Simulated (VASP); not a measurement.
# YP (F-43m) in VASP: single point with PBEsol

Aim: the single point of YP with PBEsol.

All numbers are computed with VASP 6.6.1; they aren't measurements. Logs are shortened: lines on timing, memory, paths and dates and some standing lists are left out, and cuts for length are marked.

### Step 1. The cell of the first run

It takes space group F-43m (No. 216, cubic). The conventional cell has a = 6.217 Å, b = 6.217 Å, c = 6.217 Å, α = 90.00°, β = 90.00°, γ = 90.00°. Y (site symmetry -43m) has 4 P at 2.69 Å within 3.5 Å. P (site symmetry -43m) has 4 Y at 2.69 Å within 3.5 Å.

### Step 2. Single point, PBEsol (30.03 Å³/atom)

INCAR reads:

```
SYSTEM = YP
PREC = Accurate
ENCUT = 500
EDIFF = 1E-6
ISMEAR = 0
SIGMA = 0.05
LREAL = .FALSE.
LASPH = .TRUE.
NELM = 120
ALGO = Normal
ISIF = 2
LWAVE = .FALSE.
LCHARG = .FALSE.
GGA = PS
NBANDS = 15
GGA_COMPAT = .FALSE.
```

KPOINTS reads:

```
regular mesh
0
G
  10 10 10
  0 0 0
```

POSCAR reads:

```
YP
1.0
    0.0000000000      3.1084304835      3.1084304835
    3.1084304835      0.0000000000      3.1084304835
    3.1084304835      3.1084304835      0.0000000000
Y P
1 1
Direct
    0.0000000000      0.0000000000      0.0000000000
    0.2500000000      0.2500000000      0.2500000000
```

Potentials or basis: VASP PAW PBE potentials, release 64 (Y_sv, P).

Command:

```
$ cat potpaw_PBE.64/Y_sv/POTCAR potpaw_PBE.64/P/POTCAR > POTCAR
$ mpirun -np 1 vasp_std > vasp.out
```

OUTCAR:

```text
SYSTEM = YP
   PREC = Accurate
   ENCUT = 500
   EDIFF = 1E-6
   ISMEAR = 0
   LREAL = .FALSE.
   LASPH = .TRUE.
   NELM = 120
   ISIF = 2
   GGA = PS

 ion  position               nearest neighbor table
   1  0.000  0.000  0.000-   2 2.69   2 2.69   2 2.69   2 2.69
   2  0.250  0.250  0.250-   1 2.69   1 2.69   1 2.69   1 2.69

  LATTYP: Found a face centered cubic cell.
 ALAT       =     6.2168609670

  Lattice vectors:

 A1 = (   0.0000000000,   3.1084304835,   3.1084304835)
 A2 = (   3.1084304835,   0.0000000000,   3.1084304835)
 A3 = (   3.1084304835,   3.1084304835,   0.0000000000)

Analysis of symmetry for initial positions (statically):
=====================================================================
 Subroutine PRICEL returns:
 Original cell was already a primitive cell.

 Routine SETGRP: Setting up the symmetry group for a
 face centered cubic supercell.

 Subroutine GETGRP returns: Found 24 space group operations
 (whereof 24 operations were pure point group operations)
 out of a pool of 48 trial point group operations.

The static configuration has the point symmetry T_d .

Analysis of symmetry for dynamics (positions and initial velocities):
=====================================================================
 Subroutine PRICEL returns:
 Original cell was already a primitive cell.

 Routine SETGRP: Setting up the symmetry group for a
 face centered cubic supercell.

 Subroutine GETGRP returns: Found 24 space group operations
 (whereof 24 operations were pure point group operations)
 out of a pool of 48 trial point group operations.

The dynamic configuration has the point symmetry T_d .

 Subroutine INISYM returns: Found 24 space group operations
 (whereof 24 operations are pure point group operations),
 and found     1 'primitive' translations

----------------------------------------------------------------------------------------

                                     Primitive cell

  volume of cell :      60.0694

  direct lattice vectors                    reciprocal lattice vectors
     0.000000000  3.108430483  3.108430483    -0.160852881  0.160852881  0.160852881
     3.108430483  0.000000000  3.108430483     0.160852881 -0.160852881  0.160852881
     3.108430483  3.108430483  0.000000000     0.160852881  0.160852881 -0.160852881

  length of vectors
     4.395984547  4.395984547  4.395984547     0.278605363  0.278605363  0.278605363

  position of ions in fractional coordinates (direct lattice)
     0.000000000  0.000000000  0.000000000
     0.250000000  0.250000000  0.250000000

  ion indices of the primitive-cell ions
   primitive index   ion index
                 1           1
                 2           2

----------------------------------------------------------------------------------------

 KPOINTS: regular mesh

Automatic generation of k-mesh.
 Grid dimensions read from file:
 generate k-points for:   10   10   10

 Generating k-lattice:

  Cartesian coordinates                     Fractional coordinates (reciprocal lattice)
    -0.016085288  0.016085288  0.016085288     0.100000000  0.000000000  0.000000000
     0.016085288 -0.016085288  0.016085288     0.000000000  0.100000000  0.000000000
     0.016085288  0.016085288 -0.016085288     0.000000000  0.000000000  0.100000000

  Length of vectors
     0.027860536  0.027860536  0.027860536

  Shift w.r.t. Gamma in fractional coordinates (k-lattice)
     0.000000000  0.000000000  0.000000000

 Subroutine IBZKPT returns following result:
 ===========================================

 Found     47 irreducible k-points:

 Following reciprocal coordinates:
            Coordinates               Weight
  0.000000  0.000000  0.000000      1.000000
  0.100000  0.000000  0.000000      8.000000
  0.200000  0.000000  0.000000      8.000000
  0.300000  0.000000  0.000000      8.000000
  0.400000  0.000000  0.000000      8.000000
  0.500000  0.000000  0.000000      4.000000
[... 16 lines left out ...]
  0.300000  0.300000  0.000000      6.000000
  0.400000  0.300000  0.000000     24.000000
 [... further k-points ...]
   k-points           NKPTS =     47   k-points in BZ     NKDIM =     47   number of bands    NBANDS=     15
   number of dos      NEDOS =    301   number of ions     NIONS =      2
   total plane-waves  NPLWV =  32768
   dimension x,y,z NGX =    32 NGY =   32 NGZ =   32
   dimension x,y,z NGXF=    64 NGYF=   64 NGZF=   64
   ions per type =               1   1
   NGX,Y,Z   is equivalent  to a cutoff of  12.10, 12.10, 12.10 a.u.
   NGXF,Y,Z  is equivalent  to a cutoff of  24.20, 24.20, 24.20 a.u.
 SYSTEM =  YP
   PREC   = accura    normal or accurate (medium, high low for compatibility)
   ISTART =      0    job   : 0-new  1-cont  2-samecut
   ICHARG =      2    charge: 1-file 2-atom 10-const
   ISPIN  =      1    spin polarized calculation?
   LNONCOLLINEAR =      F non collinear calculations
   LSORBIT =      F    spin-orbit coupling
   LASPH  =      T    aspherical Exc in radial PAW
   ENCUT  =  500.0 eV  36.75 Ry    6.06 a.u.   8.01  8.01  8.01*2*pi/ulx,y,z
   NELM   =    120;   NELMIN=  2; NELMDL= -5     # of ELM steps
   EDIFF  = 0.1E-05   stopping-criterion for ELM
   LREAL  =      F    real-space projection
   EDIFFG = 0.1E-04   stopping-criterion for IOM
   NSW    =      0    number of steps for IOM
   IBRION =     -1    ionic relax: 0-MD 1-quasi-New 2-CG
   NFREE  =      0    steps in history (QN), initial steepest desc. (CG)
   ISIF   =      2    stress and relaxation
   ISYM   =      2    0-nonsym 1-usesym 2-fastsym
   POTIM  = 0.5000    time-step for ionic-motion
   TEBEG  =    0.0;   TEEND  =   0.0 temperature during run
   PSTRESS=    0.0 pullay stress
   NELECT =      16.0000    total number of electrons
   NUPDOWN=      -1.0000    fix difference up-down
   EMIN   =  10.00;   EMAX   =-10.00  energy-range for DOS
   EFERMI =   0.00;   METHOD = LEGACY
   ISMEAR =     0;   SIGMA  =   0.05  broadening in eV -4-tet -1-fermi 0-gaus
   EFERMI_NEDOS =   21; number of points for ismear=-14 and -15
   IALGO  =     38    algorithm
   IMIX   =      4    mixing-type and parameters
     AMIX     =   0.40;   BMIX     =  1.00
     AMIX_MAG =   1.60;   BMIX_MAG =  1.00
  volume/ion in A,a.u.               =      30.03       202.68
  Fermi-wavevector in a.u.,A,eV,Ry     =   1.053328  1.990501 15.095665  1.109500
  Thomas-Fermi vector in A             =   2.188445
   LORBIT       =      0    0 simple, 1 ext, 2 COOP (PROOUT), +10 PAW based schemes
   GGA     = PS    functional components
   LHFCALC =     F    Hartree Fock is set to
   AEXX    =    0.0000 exact exchange contribution
   IVDW    =     0    specifies the selected vdW correction
   LEPSILON=     F    determine dielectric tensor
   LRPA    =     F    only Hartree local field effects (RPA)
 non-spin polarized calculation
 Gauss-broadening in eV      SIGMA  =   0.05
  energy-cutoff  :      500.00
  volume of cell :       60.07
 maximum number of plane-waves:      1542
   NGX = 17   NGY = 17   NGZ = 17

 number of electron      15.9999999 magnetization

 Free energy of the ion-electron system (eV)
  ---------------------------------------------------
  ext. energy  EPLUGINS =         0.00000000
  ---------------------------------------------------
  free energy    TOTEN  =       -14.65894808 eV

  energy without entropy =      -14.65894808  energy(sigma->0) =      -14.65894808

 E-fermi :   1.8962     XC(G=0):  -8.7997

 val. band max:        1.5451842527   @ k =   0.5000   0.5000   0.0000
 cond. band min:       3.0542242306   @ k =   0.5000   0.5000   0.0000
 fundamental gap:      1.5090399779
 Fermi energy:         1.8961909097

 k-point     1 :       0.0000    0.0000    0.0000
  band No.  band energies     occupation
      1     -39.8653      2.00000
      2     -19.8755      2.00000
      3     -19.8755      2.00000
      4     -19.8755      2.00000
      5      -7.1064      2.00000
      6       0.6568      2.00000
      7       0.6568      2.00000
      8       0.6568      2.00000
      9       4.4783      0.00000
     10       4.9274      0.00000
     11       4.9274      0.00000
     12       8.5734      0.00000
     13       8.5734      0.00000
     14       8.5734      0.00000
     15      10.7628      0.00000

 k-point     2 :       0.1000    0.0000    0.0000
  band No.  band energies     occupation
      1     -39.8649      2.00000
      2     -19.8861      2.00000
      3     -19.8769      2.00000
      4     -19.8769      2.00000
      5      -7.0417      2.00000
      6       0.4847      2.00000
      7       0.6959      2.00000
      8       0.6959      2.00000
      9       4.8377      0.00000
     10       4.8566      0.00000
     11       4.8566      0.00000
     12       8.3296      0.00000
     13       8.7138      0.00000
     14       8.7138      0.00000
     15      10.1363      0.00000

 k-point     3 :       0.2000    0.0000    0.0000
  band No.  band energies     occupation
      1     -39.8636      2.00000
      2     -19.9139      2.00000
      3     -19.8807      2.00000
      4     -19.8807      2.00000
      5      -6.8702      2.00000
      6       0.1536      2.00000
      7       0.7921      2.00000
      8       0.7921      2.00000
      9       4.7619      0.00000
     10       4.7619      0.00000
     11       5.6000      0.00000
     12       7.7797      0.00000
     13       8.7151      0.00000
     14       8.7151      0.00000
     15       9.0931      0.00000
[... 343 lines left out ...]
 k-point    23 :       0.3000    0.3000    0.0000
  band No.  band energies     occupation
      1     -39.8609      2.00000
      2     -19.9490      2.00000
      3     -19.8997      2.00000
      4     -19.8997      2.00000
      5      -6.5025      2.00000
      6      -0.3777      2.00000
      7       1.1594      2.00000
      8       1.1594      2.00000
      9       3.4302      0.00000
     10       5.6347      0.00000
     11       6.5595      0.00000
     12       7.1607      0.00000
     13       7.1607      0.00000
     14       7.9684      0.00000
     15      10.2387      0.00000

 k-point    24 :       0.4000    0.3000    0.0000
  band No.  band energies     occupation
      1     -39.8599      2.00000
      2     -19.9645      2.00000
      3     -19.9071      2.00000
      4     -19.9040      2.00000
      5      -6.3623      2.00000
      6      -0.4298      2.00000
      7       1.2000      2.00000
      8       1.2819      2.00000
      9       3.3556      0.00000
     10       5.6333      0.00000
     11       5.7806      0.00000
     12       6.7614      0.00000
     13       7.1818      0.00000
     14       8.7212      0.00000
     15      10.4901      0.00000

 [... further k-points ...]

------------------------ aborting loop because EDIFF is reached ----------------------------------------

  FORCE on cell =-STRESS in cart. coord.  units (eV):
  Direction    XX          YY          ZZ          XY          YZ          ZX
  --------------------------------------------------------------------------------------
  -------------------------------------------------------------------------------------
  Total        0.0707006      0.0707006      0.0707006     -0.0000000     -0.0000000      0.0000000
  in kB        1.8857329      1.8857329      1.8857329     -0.0000000     -0.0000000      0.0000000
  external PRESSURE =       1.8857329 kB  Pullay stress =       0.0000000 kB

 VOLUME and BASIS-vectors are now :
 -----------------------------------------------------------------------------
  energy-cutoff  :      500.00
  volume of cell :       60.07
      direct lattice vectors                 reciprocal lattice vectors
     0.000000000  3.108430483  3.108430483    -0.160852881  0.160852881  0.160852881
     3.108430483  0.000000000  3.108430483     0.160852881 -0.160852881  0.160852881
     3.108430483  3.108430483  0.000000000     0.160852881  0.160852881 -0.160852881

 POSITION                                       TOTAL-FORCE (eV/Angst)
 -----------------------------------------------------------------------------------
      0.00000      0.00000      0.00000        -0.000000     -0.000000     -0.000000
      1.55422      1.55422      1.55422         0.000000      0.000000      0.000000
 -----------------------------------------------------------------------------------
    total drift:                                0.000000      0.000000      0.000000

  FREE ENERGIE OF THE ION-ELECTRON SYSTEM (eV)
  ---------------------------------------------------
  free  energy   TOTEN  =       -14.6589480831 eV

  energy  without entropy=      -14.6589480831  energy(sigma->0) =      -14.65894808
```

Wall time 44 s (1 thread of Intel Xeon 8481C, shared host); peak memory 0.21 GiB.

Results:

```
Free energy            : -14.6589 eV
Pressure               : 0.2 GPa
Band gap on the k mesh : 1.51 eV
```

Caveat: the PAW data sets were made with another functional, which shifts forces and pressure a little.
